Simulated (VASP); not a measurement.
Here is the system:

```
CELL_PARAMETERS angstrom
      0.00000     3.01007     3.01007
      3.01007     0.00000     3.01007
      3.01007     3.01007     0.00000
ATOMIC_POSITIONS crystal
  Hf 0.00000 0.00000 0.00000
  Cu 0.25000 0.25000 0.25000
  Cu 0.75000 0.75000 0.75000
  Cu 0.50000 0.50000 0.50000
```

All values below come from PBEsol GGA, VASP's PBE PAW potentials (set 64) (plane waves; VASP 6.6.1). Run with 400 eV cut-off, 10×10×10 Γ-centred mesh, tetrahedra with Blöchl corrections, potentials Hf_pv Cu.

Unless said otherwise, spin-orbit coupling is left out, though it shifts the bands of the heavy elements here.

### Question
Tabulate the total density of states (states/eV per cell) against energy (eV; zero at the valence-band maximum or, without a gap, the Fermi level).

### Answer

```
E (eV) | DOS (states/eV)
    -9.92 |  0.00
    -9.37 |  0.00
    -8.83 |  0.02
    -8.29 |  0.21
    -7.74 | # 0.32
    -7.09 | # 0.45
    -6.54 | # 0.59
    -6.00 | ## 0.92
    -5.46 | ## 1.31
    -4.91 | ##### 2.94
    -4.37 | ############ 6.77
    -3.82 | ############################## 17.2
    -3.17 | ################### 10.8
    -2.63 | ####### 4.16
    -2.08 | ## 0.94
    -1.54 | ## 1.44
    -0.99 | #### 2.22
    -0.45 | #### 2.18
     0.10 | ### 1.98
     0.64 | ## 1.10
     1.18 | ## 0.96
     1.84 | ## 1.13
     2.38 | #### 2.01
     2.93 | ########## 5.65
     3.47 | # 0.65
```
Each row is the value at that one energy, so narrow d peaks between rows are missed and the rows don't sum to the electron count.

Within 2 eV below the Fermi level the largest weight inside VASP's projection spheres is Cu d, then Hf d.

The structure comes from a computed database's HfCu3 entry (Fm-3m); how it stands against other phases isn't given here. It was relaxed first. The electron count is odd and the run is not spin-polarised, which forces a metal.
